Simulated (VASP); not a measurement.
Method: PBE GGA, VASP's PBE PAW potentials (set 64) (plane waves; VASP 6.6.1).

The input files of a VASP run:

**INCAR**
```
LASPH = .TRUE.
LCHARG = .FALSE.
LMAXMIX = 4   # l cut-off of mixed one-centre charges
SYSTEM = Fe
ENCUT = 300
ALGO = Normal
EDIFF = 1E-6
ISIF = 2   # forces and stress, cell fixed
ISPIN = 2   # spin-polarised
LREAL = .FALSE.   # projection in real space or not
SIGMA = 0.1
ISMEAR = -1   # Fermi-Dirac
GGA = PE
NELM = 100
PREC = Accurate
LORBIT = 11   # lm-projected
LWAVE = .FALSE.
```

File KPOINTS:
```
Regular mesh
0
gamma
16 16 16
0 0 0
```

**POSCAR**
```
Fe
1
   -1.4131970000     1.4131970000     1.4131970000
    1.4131970000    -1.4131970000     1.4131970000
    1.4131970000     1.4131970000    -1.4131970000
Fe
1
Direct
  0.0000000000   0.0000000000   0.0000000000
```

POTCAR, in this order: Fe (PBE.64 set). Program: vasp_std. The INCAR's line for the spin-polarised start is left out here.

The resulting files:

OSZICAR:
```
       N       E                     dE             d eps       ncg     rms          rms(c)
DAV:   1     0.109524169547E+02    0.10952E+02   -0.31346E+03  6214   0.689E+02
DAV:   2    -0.842828171221E+01   -0.19381E+02   -0.17778E+02  5902   0.104E+02
DAV:   3    -0.868371213895E+01   -0.25543E+00   -0.25458E+00  6420   0.149E+01
DAV:   4    -0.868466636299E+01   -0.95422E-03   -0.95415E-03  6220   0.856E-01
DAV:   5    -0.868467320267E+01   -0.68397E-05   -0.68409E-05  6282   0.706E-02    0.126E+01
DAV:   6    -0.831591164855E+01    0.36876E+00   -0.98868E+00  6328   0.443E+01    0.459E+00
DAV:   7    -0.828144438490E+01    0.34467E-01   -0.39951E-01  6372   0.865E+00    0.289E+00
DAV:   8    -0.827205063625E+01    0.93937E-02   -0.56517E-03  7094   0.623E-01    0.129E+00
DAV:   9    -0.826579260288E+01    0.62580E-02   -0.66381E-03  7596   0.558E-01    0.191E-01
DAV:  10    -0.826568674346E+01    0.10586E-03   -0.56117E-04  6338   0.346E-01    0.361E-02
DAV:  11    -0.826570932116E+01   -0.22578E-04   -0.53340E-05  6966   0.852E-02    0.362E-02
DAV:  12    -0.826570438716E+01    0.49340E-05   -0.39350E-06  6144   0.193E-02    0.187E-02
DAV:  13    -0.826570479582E+01   -0.40866E-06   -0.25708E-07  3010   0.547E-03
   1 F= -.82657048E+01 E0= -.82492530E+01  d E =-.329037E-01  mag=     2.1723
```

OUTCAR:
```
------------------------ aborting loop because EDIFF is reached ----------------------------------------
  FORCE on cell =-STRESS in cart. coord.  units (eV):
  Direction    XX          YY          ZZ          XY          YZ          ZX
  --------------------------------------------------------------------------------------
  Total        0.0318554      0.0318554      0.0318554     -0.0000000     -0.0000000      0.0000000
  in kB        4.5209076      4.5209076      4.5209076     -0.0000000     -0.0000000      0.0000000
  external PRESSURE =       4.5209076 kB  Pullay stress =       0.0000000 kB
  volume of cell :       11.29
      direct lattice vectors                 reciprocal lattice vectors
    -1.413197000  1.413197000  1.413197000     0.000000000  0.353807714  0.353807714
     1.413197000 -1.413197000  1.413197000     0.353807714  0.000000000  0.353807714
     1.413197000  1.413197000 -1.413197000     0.353807714  0.353807714  0.000000000
 POSITION                                       TOTAL-FORCE (eV/Angst)
 -----------------------------------------------------------------------------------
      0.00000      0.00000      0.00000         0.000000     -0.000000      0.000000
 -----------------------------------------------------------------------------------
    total drift:                               -0.000000     -0.000000     -0.000000
  FREE ENERGIE OF THE ION-ELECTRON SYSTEM (eV)
  ---------------------------------------------------
  free  energy   TOTEN  =        -8.2657047958 eV

  energy  without entropy=       -8.2328011381  energy(sigma->0) =       -8.24925297

 total charge

# of ion       s       p       d       tot
------------------------------------------
    1        0.491   0.548   6.236   7.275

 magnetization (x)

# of ion       s       p       d       tot
------------------------------------------
    1       -0.013  -0.054   2.235   2.167
```
(Selected blocks of OUTCAR.)

At this cut-off the stress carries a Pulay error, which pulls relaxed volumes low. The run has a spin-polarised start.

The structure comes from a computed database's Fe entry; how it stands against other phases isn't given here. The cell was not relaxed at this level.
